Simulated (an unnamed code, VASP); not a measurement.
## Ti2H2CO2 (Ti2C(OH)2 MXene, 2 layers, AB) in two plane-wave programs

One calculation is typed for both programs; each brings its own data sets. How far apart do they land? Of the first pair: The structure shown is the start of the unnamed-code relaxation below; VASP solves that cell, so the two are compared at the walk's first step.

Program: the unnamed code. Level of theory: plane waves, with VASP 6.6.1 beside it; PBE with D4. Results are calculated unless marked as measured.

**1. Starting point**

The cell holds 14 atoms: 4 H, 4 O, 4 Ti and 2 C. Its edges and angles: a = 3.100 Å, b = 3.100 Å, c = 62.006 Å, α = 90.0°, β = 90.0°, γ = 120.0°. Vacuum lies along c.

**2. The unnamed code: relaxation, PBE with D4**

The unnamed code runs on its default PAW (the set named soft_2) files.

The two programs are compared at the cell with which this relaxation starts, whose forces are those of its first step.

input.yaml reads:

```yaml
crystal:
  lattice:
    - [3.10024, 0.0, 0.0]
    - [-1.55012, 2.6848865978, 0.0]
    - [0.0, 0.0, 62.0061204506]
  atoms:
    - { symbol: H, position: [0.3333333333, 0.6666666667, 0.3749629848] }
    - { symbol: O, position: [0.3333333333, 0.6666666667, 0.3907678762] }
    - { symbol: Ti, position: [0.6666666667, 0.3333333333, 0.4084799665], spin: 1.0 }
    - { symbol: C, position: [0.0, 0.0, 0.4282082143] }
    - { symbol: Ti, position: [0.3333333333, 0.6666666667, 0.447936462], spin: 1.0 }
    - { symbol: O, position: [0.6666666667, 0.3333333333, 0.4656485524] }
    - { symbol: H, position: [0.6666666667, 0.3333333333, 0.4814534437] }
    - { symbol: H, position: [0.6666666667, 0.3333333333, 0.5185465563] }
    - { symbol: O, position: [0.6666666667, 0.3333333333, 0.5343514476] }
    - { symbol: Ti, position: [0.0, 0.0, 0.552063538], spin: -1.0 }
    - { symbol: C, position: [0.3333333333, 0.6666666667, 0.5717917857] }
    - { symbol: Ti, position: [0.6666666667, 0.3333333333, 0.5915200335], spin: -1.0 }
    - { symbol: O, position: [0.0, 0.0, 0.6092321238] }
    - { symbol: H, position: [0.0, 0.0, 0.6250370152] }
  periodic: [true, true, false]
magnetization:
  spin_polarized: true
kpoints:
  mp_grid: { grid: [10, 10, 1] }
hamiltonian:
  xc: pbe
  dispersion: d4
scf:
  occupations: { method: fermi_dirac, width: 0.05 }
  convergence: { dr2_threshold: 1.0e-09 }
relax:
  f_tol: 0.015
  max_steps: 90
  cell: {}
output:
  write_potential: true
  write_density: true
  volumetric_format: npy
```

Launch:

```
> dft run input.yaml --threads 4 --pin off --max-ram 12288MiB --backend cpu --events-out ev --progress --plain --runs-dir out
```

Numbers of over 12 decimals in the logs are rounded to 6 here.

Output:

```text
Warning: relax.cell: scf.convergence.dr2_threshold = 1e-9 eV is looser than the 2.1519849172e-10 eV advised for a relaxation that steers and ends on the stress (1e-10 eV for each atom of the cell: 14, times the square of relax.cell.stress_2d_tol = 0.05 N/m over 25.5 Å (the atoms' height at the walk's start and 5 Å past either face), 1.960e-2 GPa, over a crystal's default 0.05). What an SCF threshold leaves in a stress goes as its square root, and in the free energy as the threshold itself, and one threshold admits the most on a small cell: [figures from the program's tests cut] Set scf.convergence.dr2_threshold to 2.1519849172e-10 eV or tighter. [rest of the remark cut]
Engine: dft, aarch64-unknown-linux-gnu
Pseudopotentials: kind: paw
Pseudopotential: H, paw, valence charge 1, recommended cutoff 420 eV (normal), H.paw
Pseudopotential: O, paw, valence charge 6, recommended cutoff 420 eV (normal), O.paw
Pseudopotential: Ti, paw, valence charge 12, recommended cutoff 420 eV (normal), Ti.paw
Pseudopotential: C, paw, valence charge 4, recommended cutoff 420 eV (normal), C.paw
Functional definition: PBE
  parameter kappa = 0.804
  parameter beta = 0.066725
  exchange = pbe_x(kappa = kappa, mu = beta*pi^2/3)
  correlation = pbe_c(beta = beta)
Crystal: 14 atoms, lattice volume = 516.126 Å³
Basis set: ecut = 420 eV, 10023 PW (Γ), exchange–correlation on 48×48×864 points (8 copies of the dense FFT grid, shifted against one another)
Bands: 58, of which v1, the nominal top of the filled ones, is band 42 counted from 1 (41 counted from 0)
Symmetry: 6 space group operations
Space group: P3m1 (ITA 156), of the structure as read, at distance tolerance 8.0e-5 Å
Magnetic group: BNS 164.87 (UNI 1317), of the structure as read, at distance tolerance 8.0e-5 Å
k-points: 14 of 100 (time reversal used)
Non-local potential: H, projectors of the file, l = 0: 2, l = 1: 1
Non-local potential: O, projectors of the file, l = 0: 2, l = 1: 2, l = 2: 1
Non-local potential: Ti, projectors of the file, l = 0: 3, l = 1: 2, l = 2: 3, l = 3: 1
Non-local potential: C, projectors of the file, l = 0: 2, l = 1: 2, l = 2: 1
PAW form: soft (Blöchl's): semilocal exchange-correlation on the pseudo side does not see the compensation charge
PAW one-centre angular grid: H, 110 points (default); XC on 64 Gauss nodes
PAW one-centre angular grid: O, 110 points (default); XC on 64 Gauss nodes
PAW one-centre angular grid: Ti, 590 points (default); XC on 64 Gauss nodes
PAW one-centre angular grid: C, 110 points (default); XC on 64 Gauss nodes
Initial density: superposition of atomic densities (neutral atoms: chi_scale 0, normalization atom)
Starting moments: Σ|m| = 4 μB on 4 of 14 sites
Starting magnetic order: antiferromagnet; an inversion exchanges its spin sublattices: spin-degenerate at every k-point
Initial wavefunctions: pseudopotential atomic-orbital guess
Functional: x = pbe(κ = 0.804, μ = 0.219515), c = pbe(β = 0.066725)
SCF iter   1: F=—  HF=-12861.731940 eV  |F-HF|=—  |Δ(HF+E_count)|=         —  Δρ=4.47e-2 (↑4.47e-2 ↓4.47e-2)  dr2=6.50e1  dr2_m=7.69e-1  M=-0.000 μB ∫|m|=1.830 μB  β_m=0.30  ethr=3.10e-3  ⟨swp⟩=10.2  Hψ=9613  notcnv=0  defer=36
Mixer restart at iter 1: flushing history
preconditioner: auto → LDOS  [metal: Δε(μ)=0.049 eV  Ē_g=9.939 eV  σ=0.050 eV  W_gap=0.24  n_scr=38 (ndim 8)  ℏωp=10.8 eV  f_vac=0.711  D(μ)=2.99/eV (n_scr^D=20)]
spin=Collinear: LDOS preconditioning applied to the charge; magnetization (m = ρ↑ − ρ↓) channel mixes plain (no charge-response kernel on spin).
SCF iter   2: F=—  HF=-12847.121706 eV  |F-HF|=—  |Δ(HF+E_count)|=    1.46e1  Δρ=2.12e-2 (↑2.12e-2 ↓2.12e-2)  dr2=1.29e1  dr2_m=3.90e-1  M=-0.000 μB ∫|m|=1.736 μB  β_m=0.40  ethr=3.10e-3  ⟨swp⟩=5.5  Hψ=4454  notcnv=0  defer=156
SCF iter   3: F=—  HF=-12845.204907 eV  |F-HF|=—  |Δ(HF+E_count)|=    1.92e0  Δρ=1.06e-2 (↑1.06e-2 ↓1.06e-2)  dr2=1.17e1  dr2_m=1.77e-1  M=0.000 μB ∫|m|=1.272 μB  β_m=0.48  ethr=3.10e-3  ⟨swp⟩=11.9  Hψ=6790  notcnv=0  defer=158
SCF iter   4: F=—  HF=-12844.752470 eV  |F-HF|=—  |Δ(HF+E_count)|=   4.52e-1  Δρ=6.86e-3 (↑6.86e-3 ↓6.86e-3)  dr2=4.81e0  dr2_m=9.24e-2  M=-0.001 μB ∫|m|=1.207 μB  β_m=0.68  ethr=3.10e-3  ⟨swp⟩=5.3  Hψ=2852  notcnv=0  defer=152
[...]
WARN: The output density's exchange-correlation potential varies sharply where the density is thin. Do not read a vacuum level from v_tot or v_xc, or from such a field of the output density. On a cell that repeats whose density bears no net charge and no dipole along the vacuum's axis use v_es (v_loc + v_h of the components); under efield.dipole_correction with no amplitude use v_es + v_field, which holds any externa [...]
SCF converged after 4 iterations
Magnetization: 0.0000 μB (42.0000 up, 42.0000 down)
Absolute magnetization: 0.0000 μB (∫|ρ↑−ρ↓|, with the PAW one-centre terms)
Spin contamination: 0.0000 ħ² per cell (⟨S²⟩ above its minimum at these occupations)
Per-site moments (μB) at R_I (Å): [(-1.7984280341654638e-10, 0.400608), (5.9278371196773715e-9, 0.400608), (-3.367662140677148e-8, 0.865174), (2.614371481976855e-8, 0.865174), (-2.2747635871518124e-8, 0.867104), (4.467018789711452e-10, 0.402777), (2.6546949977912826e-10, 0.402777), (-9.676560096768387e-11, 0.402777), (-4.4111264651428924e-10, 0.402777), (3.371511093445126e-8, 0.867105), (-4.317204283451253e-8, 0.865174), (4.444615242688306e-8, 0.865174), (-6.161245427969697e-9, 0.400609), (4.776785038902019e-10, 0.400609)]
Free energy (F): -12845.470789 eV
Harris-Foulkes:  -12845.470789 eV  (|F-HF|=6.91e-11)
Internal energy: -12845.441057 eV  (E = F + TS)
E sigma→0 (E₀):  -12845.455923 eV
Entropy (-TS):   -0.029733 eV (-2.124 meV/atom)
Fermi energy:    -1.905585 eV
--- Per-component energies (eV) ---
  E_band       = -1852.623966
  E_kinetic    = 2035.981574
  E_local      = -779064.785042  (includes V_loc(G=0)·N_el)
  E_nonlocal   = 278.244262
  E_hartree    = 388387.244284
  E_xc         = -822.454216
  E_vxc        = -1037.274917  (∫ρ·V_xc dr)
  E_paw        = -5021.865886  (= ΣΔE_a)
  E_vpaw       = -839.281176  (= ΣTr[D̂ρ^β])
  E_aug_tail   = 0.005566  (compensation charges beyond the density's cutoff)
  E_ewald      = 381364.112730
  E_disp       = -1.924328  (pairwise vdW)
  E_smearing   = -0.029733  (= −TS)
  E_closure    = -0.000000  (closes the sum)
  Σ components = -12845.470789   (vs F -12845.470789, Δ=0.00e0)
--- Forces (eV/Å), atoms counted from 1 ---
  atom   1  H      0.00000000     0.00000000    -0.00233835
  atom   2  O      0.00000000     0.00000000     0.00326830
  atom   3  Ti     0.00000000    -0.00000000     0.00015711
  atom   4  C      0.00000000     0.00000000     0.00001234
  atom   5  Ti    -0.00000000     0.00000000     0.00010521
  atom   6  O      0.00000000    -0.00000000    -0.00377861
  atom   7  H      0.00000000    -0.00000000     0.00276359
  atom   8  H      0.00000000     0.00000000    -0.00277450
  atom   9  O      0.00000000     0.00000000     0.00378493
  atom  10  Ti     0.00000000    -0.00000000    -0.00007796
  atom  11  C      0.00000000    -0.00000000    -0.00001260
  atom  12  Ti     0.00000000     0.00000000    -0.00017235
  atom  13  O      0.00000000    -0.00000000    -0.00326498
  atom  14  H      0.00000000    -0.00000000     0.00232773
  max |Σ_I F_I| component: 1.20e-7 eV/Å
--- 2D stress c σ (N/m, compression-positive) ---
       -0.023469      -0.000000      -0.000000
       -0.000000      -0.023469      -0.000000
       -0.000000      -0.000000      -0.000000
  P = ½ c Tr σ = -0.0235 N/m
--- Band table (eV; the first three rows and the last of 28) ---
  k-point 0 ↑: bands = [... 38 lower, -4.0352, -4.0352, -2.3336, -2.0142, -1.9277, -1.7787, -1.7787, -1.7787, ... 12 higher]
  k-point 1 ↑: bands = [... 38 lower, -4.1844, -4.1840, -2.2177, -2.0101, -1.9818, -1.8484, -1.7974, -1.5758, ... 12 higher]
  k-point 2 ↑: bands = [... 38 lower, -4.4322, -4.4319, -2.5595, -2.5290, -1.7747, -1.4414, -1.4149, -1.1114, ... 12 higher]
  k-point 13 ↓: bands = [... 38 lower, -5.1688, -5.1682, -1.2675, -1.2616, -1.1963, -1.1680, -0.3271, -0.3029, ... 12 higher]
  the weakly bound empty levels are not read free of the cell's end (no_gap_told)
--- Relaxed structure (10 steps of the walk, 10 accepted, 2 SCFs on fresh bases) ---
  F+E_penalty+E_count = -12845.47078908 eV   max|allowed force component| = 3.785e-3 eV/Å   (the final SCF, on the basis selected at the relaxed cell)
  cell:  # Å, volume = 499.2243 Å³
    - [3.049055, 0, 0]
    - [-1.524528, 2.640559, 0]
    - [0, 0, 62.0061204506]
  atoms:
    - { symbol: H, position: [0.333333, 0.666667, 0.369280] }
    - { symbol: O, position: [0.333333, 0.666667, 0.384942] }
    - { symbol: Ti, position: [0.666667, 0.333333, 0.405431] }
    - { symbol: C, position: [4.982698643426769e-18, 7.401486830887604e-17, 0.423820] }
    - { symbol: Ti, position: [0.333333, 0.666667, 0.442347] }
    - { symbol: O, position: [0.666667, 0.333333, 0.462527] }
    - { symbol: H, position: [0.666667, 0.333333, 0.478274] }
    - { symbol: H, position: [0.666667, 0.333333, 0.521726] }
    - { symbol: O, position: [0.666667, 0.333333, 0.537473] }
    - { symbol: Ti, position: [2.7138280110694667e-17, 7.401486830888153e-17, 0.557653] }
    - { symbol: C, position: [0.333333, 0.666667, 0.576180] }
    - { symbol: Ti, position: [0.666667, 0.333333, 0.594569] }
    - { symbol: O, position: [2.76628938627086e-17, 7.401486830888153e-17, 0.615058] }
    - { symbol: H, position: [2.734676720762195e-17, 7.401486830888153e-17, 0.630720] }
```

The job ended after 7.4 min (4 threads of Arm Neoverse V1, shared host; peak memory 1.5 GiB).

The column dr2 measures how far the density is from self-consistency, as an energy; F and HF (Harris–Foulkes) agree once it is small.

(Continued in part 2 of 3.)

[Lines on the potential files, build, host, timing and source positions are cut from VASP's logs without a mark.]

[Logs are printed without paths, hosts, clocks, repeated set-up lines and the standing remarks that a program may print on its own settings, such as how far it seeks lower states.]

[Hosts, paths, dates, database ids (printed as entryN), source tags and the programs' standing remarks are cut or masked in the printed files.]

[VASP runs that did not converge can be left out without a line of their own.]
